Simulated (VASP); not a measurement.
Level of theory: PBE GGA, VASP's PBE PAW potentials (set 64) (plane waves; VASP).

VASP ran on this input.

**INCAR**
```
SYSTEM  =  CdI2
PREC  =  Accurate; ENCUT  =  400; LREAL  =  .FALSE.
LASPH  =  .TRUE.
EDIFF  =  1E-7; NELM  =  100; ALGO  =  Normal
LMAXMIX  =  4
ISMEAR  =  -5
GGA  =  PE
ISIF  =  2
LWAVE  =  .FALSE.; LCHARG  =  .TRUE.; LORBIT  =  11
NEDOS  =  601
LEFG  =  .TRUE.
```

### KPOINTS
```
Automatic mesh
0
Gamma
7 7 4
0 0 0
```

POSCAR:
```
CdI2
14.8163160
  0.1461325600  -0.2531090392   0.0000000000
  0.1461325600   0.2531090392   0.0000000000
  0.0000000000   0.0000000000   0.5000000005
Cd I
1 2
Cart
  0.1461325600  -0.2531090392   0.0000000000
  0.1461325600   0.0843698485   0.1159495042
  0.1461325600  -0.0843698485   0.3840504963
```

POTCAR, in this order: Cd I (PBE.64 set). Program: vasp_std.

What VASP printed:

**OUTCAR**
```
 ion  position               nearest neighbor table
   1  0.000  0.000  0.000-   2 3.03   3 3.03   3 3.03   2 3.03   3 3.03   2 3.03
   2  0.333  0.667  0.232-   1 3.03   1 3.03   1 3.03
   3  0.667  0.333  0.768-   1 3.03   1 3.03   1 3.03
  LATTYP: Found a hexagonal cell.
 ALAT       =     4.3302926389
 C/A-ratio  =     1.7107753736
 Subroutine PRICEL returns:
 Original cell was already a primitive cell.
 Subroutine GETGRP returns: Found 12 space group operations
The static configuration has the point symmetry D_3d.
The dynamic configuration has the point symmetry D_3d.
 Subroutine INISYM returns: Found 12 space group operations
 Subroutine IBZKPT returns following result:
 Found     28 irreducible k-points:

 Following reciprocal coordinates:
            Coordinates               Weight
  0.000000  0.000000  0.000000      1.000000
  0.142857 -0.000000  0.000000      6.000000
  0.285714 -0.000000  0.000000      6.000000
  0.428571  0.000000  0.000000      6.000000
  0.142857  0.142857  0.000000      6.000000
  0.285714  0.142857  0.000000     12.000000
  0.428571  0.142857  0.000000      6.000000
  0.285714  0.285714  0.000000      6.000000
  0.000000  0.000000  0.250000      2.000000
  0.142857 -0.000000  0.250000      6.000000
 -0.000000  0.142857  0.250000      6.000000
  0.285714 -0.000000  0.250000      6.000000
 -0.000000  0.285714  0.250000      6.000000
  0.428571  0.000000  0.250000      6.000000
  0.000000  0.428571  0.250000      6.000000
  0.142857  0.142857  0.250000     12.000000
  0.285714  0.142857  0.250000     12.000000
 -0.142857  0.428571  0.250000     12.000000
  0.428571  0.142857  0.250000     12.000000
  0.285714  0.285714  0.250000     12.000000
  0.000000  0.000000  0.500000      1.000000
  0.142857 -0.000000  0.500000      6.000000
...
```

### OSZICAR
```
       N       E                     dE             d eps       ncg     rms          rms(c)
DAV:   1     0.144458251022E+03    0.14446E+03   -0.99158E+03   960   0.104E+03
DAV:   2     0.217708673359E+01   -0.14228E+03   -0.14041E+03  1196   0.252E+02
DAV:   3    -0.577166218316E+01   -0.79487E+01   -0.79342E+01  1088   0.628E+01
DAV:   4    -0.590493214713E+01   -0.13327E+00   -0.13326E+00  1489   0.735E+00
DAV:   5    -0.590536957215E+01   -0.43743E-03   -0.43742E-03  1217   0.432E-01    0.597E+00
DAV:   6    -0.557331475141E+01    0.33205E+00   -0.72218E-01  1002   0.862E+00    0.507E+00
DAV:   7    -0.554468619334E+01    0.28629E-01   -0.23068E-01  1112   0.310E+00    0.214E+00
DAV:   8    -0.554445217729E+01    0.23402E-03   -0.28188E-02  1071   0.198E+00    0.397E-01
DAV:   9    -0.554436467209E+01    0.87505E-04   -0.30547E-03  1213   0.621E-01    0.117E-01
DAV:  10    -0.554438438391E+01   -0.19712E-04   -0.37161E-04  1074   0.205E-01    0.369E-02
DAV:  11    -0.554440072978E+01   -0.16346E-04   -0.38045E-05  1214   0.533E-02    0.163E-02
DAV:  12    -0.554440121796E+01   -0.48818E-06   -0.21178E-06  1327   0.121E-02    0.107E-02
DAV:  13    -0.554440095442E+01    0.26353E-06   -0.15578E-06  1210   0.111E-02    0.159E-03
DAV:  14    -0.554440096124E+01   -0.68130E-08   -0.17977E-07   853   0.456E-03
   1 F= -.55444010E+01 E0= -.55444010E+01  d E =0.000000E+00
```

### OUTCAR
```
------------------------ aborting loop because EDIFF is reached ----------------------------------------
  FORCE on cell =-STRESS in cart. coord.  units (eV):
  Direction    XX          YY          ZZ          XY          YZ          ZX
  --------------------------------------------------------------------------------------
  Total       -0.0417780     -0.0417780      0.0121101      0.0000000     -0.0000000      0.0000000
  in kB       -0.5563950     -0.5563951      0.1612814      0.0000000     -0.0000000      0.0000000
  external PRESSURE =      -0.3171696 kB  Pullay stress =       0.0000000 kB
  volume of cell :      120.30
      direct lattice vectors                 reciprocal lattice vectors
     2.165146187 -3.750143508  0.000000000     0.230931289 -0.133328231  0.000000000
     2.165146187  3.750143508  0.000000000     0.230931289  0.133328231  0.000000000
     0.000000000  0.000000000  7.408158007     0.000000000  0.000000000  0.134986322
  FREE ENERGIE OF THE ION-ELECTRON SYSTEM (eV)
  ---------------------------------------------------
  free  energy   TOTEN  =        -5.5444009612 eV

  energy  without entropy=       -5.5444009612  energy(sigma->0) =       -5.54440096

 total charge

# of ion       s       p       d       tot
------------------------------------------
    1        0.379   0.222   9.572  10.172
    2        1.514   2.766   0.012   4.291
    3        1.514   2.766   0.012   4.291
--------------------------------------------------
tot          3.406   5.754   9.595  18.755
```
(Selected blocks of OUTCAR.)

Without a dispersion term in the relaxation, distances and binding between the weakly bound layers, chains or molecules are unreliable, and so is what depends on them.

The compound is CdI2 in the 1T layered structure. It was relaxed first, which changed the volume by +13 %.
